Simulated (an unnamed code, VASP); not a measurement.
# Cross-check of InP (honeycomb InP, 1 layer) between VASP and the unnamed code, part 2 of 2

Wanted: the spread between two codes on one cell, functional and k mesh. Of the first pair: The structure shown is the start of the unnamed-code relaxation below; VASP solves that cell, so the two are compared at the walk's first step.

VASP 6.6.1 and the unnamed code.

So far: Starting point; the unnamed code: relaxation, PBE; VASP: single point, PBE, start cell, pair 1.

### Step 3. VASP: single point, PBE, start cell, pair 1 (continued)

Level of this step: PBE; plane waves and PAW (P, In_d) (VASP).

Numbers of over 12 decimals in the logs are rounded to 6 here.

From OUTCAR (step 3):

```text
ion  position               nearest neighbor table
   1  0.667  0.333  0.489-   2 2.50   2 2.50   2 2.50
   2  0.333  0.667  0.511-   1 2.50   1 2.50   1 2.50

  LATTYP: Found a hexagonal cell.
 ALAT       =     4.2500000000
 C/A-ratio  =     5.2941176471

 Subroutine GETGRP returns: Found  6 space group operations
 (whereof  6 operations were pure point group operations)

The static configuration has the point symmetry C_3v.

 Found      7 irreducible k-points:

   k-points           NKPTS =      7   k-points in BZ     NKDIM =      7   number of bands    NBANDS=     15

   dimension x,y,z NGX =    28 NGY =   28 NGZ =  150
   dimension x,y,z NGXF=    56 NGYF=   56 NGZF=  300

   ENCUT  =  400.0 eV  29.40 Ry    5.42 a.u.   6.93  6.93 36.69*2*pi/ulx,y,z

   NELECT =      18.0000    total number of electrons

 k-points in reciprocal lattice and weights: Automatic mesh
   0.00000000  0.00000000  0.00000000       0.028
   0.16666667  0.00000000  0.00000000       0.167
   0.33333333  0.00000000  0.00000000       0.167
   0.50000000 -0.00000000  0.00000000       0.083
   0.16666667  0.16666667  0.00000000       0.167
   0.33333333  0.16666667  0.00000000       0.333
   0.33333333  0.33333333  0.00000000       0.056

 dipolmoment           0.000000      0.000000     -0.084877 electrons x Angstroem

 average (electrostatic) potential at core
       1 -91.2330       2-104.4169

 E-fermi :  -3.2275

 k-point     1 :       0.0000    0.0000    0.0000
  band No.  band energies     occupation
    ...
      5     -17.5940      2.00000
      6     -13.7160      2.00000
      7      -5.6539      2.00000
      8      -3.9455      2.00000
      9      -3.9455      2.00000
     10      -2.7693      0.00021
     11      -0.1928      0.00000
     12       1.1411      0.00000
     13       1.1888      0.00000
     14       1.1888      0.00000
    ...

 k-point     2 :       0.1667    0.0000    0.0000
  band No.  band energies     occupation
    ...
      5     -17.5869      2.00000
      6     -13.4917      2.00000
      7      -6.1297      2.00000
      8      -4.9750      2.00000
      9      -4.3345      2.00000
     10      -1.5615      0.00000
     11      -0.0454      0.00000
     12       1.0327      0.00000
     13       1.4241      0.00000
     14       1.7424      0.00000
    ...

 k-point     3 :       0.3333    0.0000    0.0000
  band No.  band energies     occupation
    ...
      5     -17.5656      2.00000
      6     -12.9096      2.00000
      7      -7.9116      2.00000
      8      -4.9398      2.00000
      9      -4.5208      2.00000
     10      -1.4527      0.00000
     11      -0.5265      0.00000
     12       1.5919      0.00000
     13       2.3443      0.00000
     14       2.6788      0.00000
    ...

  Total       -0.5293564     -0.5293564     -0.0364833      0.0000000     -0.0000000      0.0000000
  in kB       -2.4097265     -2.4097266     -0.1660787      0.0000000     -0.0000000      0.0000000
  external PRESSURE =      -1.6618439 kB  Pullay stress =       0.0000000 kB

  energy-cutoff  :      400.00
  volume of cell :      351.96
      direct lattice vectors                 reciprocal lattice vectors
     4.250000000  0.000000000  0.000000000     0.235294118  0.135847121  0.000000000
    -2.125000000  3.680608000  0.000000000     0.000000000  0.271694242  0.000000000
     0.000000000  0.000000000 22.500000000     0.000000000  0.000000000  0.044444444

 POSITION                                       TOTAL-FORCE (eV/Angst)
 -----------------------------------------------------------------------------------
      2.12500      1.22687     11.00000        -0.000000     -0.000000      0.041399
      0.00000      2.45374     11.50000         0.000000      0.000000     -0.041399
 -----------------------------------------------------------------------------------
    total drift:                                0.000001      0.000175     -0.001590

  FREE ENERGIE OF THE ION-ELECTRON SYSTEM (eV)
  ---------------------------------------------------
  free  energy   TOTEN  =        -7.5317402773 eV

  energy  without entropy=       -7.5317341107  energy(sigma->0) =       -7.53173719

 vacuum level on the upper side and lower side of the slab         0.938         1.920

 total charge
# of ion       s       p       d       tot
------------------------------------------
    1        1.048   1.435   0.000   2.484
    2        0.874   0.666   9.878  11.418
--------------------------------------------------
tot          1.922   2.101   9.878  13.902

[... 3 further parts left out ...]
```

### Step 4. Comparison

Known differences besides the potentials themselves: the cutoff is 420 eV in the unnamed code and 400 eV in VASP. Total energies have different zeros and are not compared.

Forces (eV/Å; atoms numbered as in POSCAR):

```tsv
atom	unnamed code x, y, z	VASP x, y, z
P1	0.000, 0.000, 0.039	0.000, 0.000, 0.041
In2	0.000, 0.000, -0.039	0.000, 0.000, -0.041
```

The forces differ by 1.2 meV/Å r.m.s., which is 5.1 % of the r.m.s. force of 0.024 eV/Å (both taken over all components). Where the cell holds vacuum, a pressure given here is an average over it and none of the material.

### Step 5. The unnamed code: relaxation, PBE

This run makes the geometry at which the two programs are then compared.

The structure compared here is the end of the unnamed-code relaxation.

This is the run of step 2 again, met here at its other cell.

### Step 6. VASP: single point, PBE, cell relaxed in part, pair 2

The same cell, functional, mesh and smearing now go to VASP, with its own data sets.

INCAR reads:

```
SYSTEM = InP
PREC = Accurate
ENCUT = 500
EDIFF = 1E-06
NELM = 120
ISMEAR = -1
SIGMA = 0.05
LREAL = .FALSE.
ALGO = Normal
GGA = PE
NBANDS = 15
LORBIT = 11
LWAVE = .FALSE.
LCHARG = .FALSE.
ISIF = 2
LDIPOL = .TRUE.
IDIPOL = 3
DIPOL = 0.5 0.5 0.5
LVHAR = .TRUE.
LASPH = .TRUE.
GGA_COMPAT = .FALSE.
EFERMI = MIDGAP
NELMDL = -8
```

POSCAR reads:

```
InP
1.0
    4.2203510195      0.0000000000      0.0000000000
   -2.1101755097      3.6549311957      0.0000000000
    0.0000000000      0.0000000000     22.5000000000
P In
1 1
Direct
    0.6666666667      0.3333333333      0.4889507745
    0.3333333334      0.6666666666      0.5110492255
```

KPOINTS reads:

```
Automatic mesh
0
Gamma
6 6 1
0 0 0
```

The projector-augmented-wave data sets are P and In_d (PBE family, release 64).

Run with:

```console
$ mpirun -np 1 vasp_std
```

What it wrote:

```text
[... set-up lines as in an earlier step ...]
 entering main loop
       N       E                     dE             d eps       ncg     rms          rms(c)
DAV:   1     0.103666984432E+03    0.10367E+03   -0.62912E+03   226   0.799E+02
DAV:   2     0.218524314801E+01   -0.10148E+03   -0.99525E+02   266   0.211E+02
DAV:   3    -0.792627749312E+01   -0.10112E+02   -0.10056E+02   260   0.746E+01
DAV:   4    -0.819712521951E+01   -0.27085E+00   -0.27057E+00   273   0.159E+01
[...]
DAV:  23    -0.753555021186E+01   -0.55267E-05   -0.15519E-07   182   0.205E-03    0.955E-04
DAV:  24    -0.753555294981E+01   -0.27380E-05   -0.14477E-07   203   0.118E-03    0.416E-04
DAV:  25    -0.753555380739E+01   -0.85757E-06   -0.29516E-08   182   0.637E-04
   1 F= -.75355538E+01 E0= -.75355527E+01  d E =-.216015E-05
```

Parts of OUTCAR (step 6):

```text
  Total       -0.0251184     -0.0251184     -0.0121945     -0.0000000     -0.0000000     -0.0000000
  in kB       -0.1159558     -0.1159558     -0.0562941     -0.0000000     -0.0000000     -0.0000000
  external PRESSURE =      -0.0960686 kB  Pullay stress =       0.0000000 kB

 POSITION                                       TOTAL-FORCE (eV/Angst)
 -----------------------------------------------------------------------------------
      2.11018      1.21831     11.00139        -0.000000      0.000000      0.001467
      0.00000      2.43662     11.49861         0.000000     -0.000000     -0.001467
 -----------------------------------------------------------------------------------
    total drift:                               -0.000001      0.000001      0.000943

  FREE ENERGIE OF THE ION-ELECTRON SYSTEM (eV)
  ---------------------------------------------------
  free  energy   TOTEN  =        -7.5355538074 eV

  energy  without entropy=       -7.5355516472  energy(sigma->0) =       -7.53555273

[... 1 part as in an earlier step ...]

[... 2 further parts left out ...]
[key lines of the parts left out:]
E-fermi :  -3.1537
```

### Step 7. Comparison

What differs besides the data sets and the points named for the pairs above, as far as they apply: the cutoff is 420 eV in the unnamed code and 500 eV in VASP; the unnamed code's pressure holds a Pulay correction, VASP's none. Total energies have different zeros and are not compared.

Compared:

```tsv
quantity	unnamed code	VASP	difference
pressure (GPa)	0.00	-0.01	+0.01
gap on the k mesh (eV)	1.055	1.068	-0.013
```

A gap on the mesh is an upper bound, since the band edges may lie between its points. Where the cell holds vacuum, a pressure given here is an average over it and none of the material.

### Step 8. Summary of results

```yaml
r_m_s_force_difference_single_point_pbe_start_cell_pair_1: 1.2 meV/Å
difference_in_gap_on_the_k_mesh_single_point_pbe_cell_relaxed_in_part_pair_2: -0.013 eV
```

What this shows: The difference in gap on the k mesh is -0.013 eV (single point, PBE, cell relaxed in part, pair 2), within the 0.08 eV picked in this series as the mark of a large difference. How closely two codes agree says nothing of how well the functional describes the real material.

[Lines on the potential files, build, host, timing and source positions are cut from VASP's logs without a mark.]

[Logs are printed without paths, hosts, clocks, repeated set-up lines and the standing remarks that a program may print on its own settings, such as how far it seeks lower states.]

[Hosts, paths, dates, database ids (printed as entryN), source tags and the programs' standing remarks are cut or masked in the printed files.]

[VASP runs that did not converge can be left out without a line of their own.]
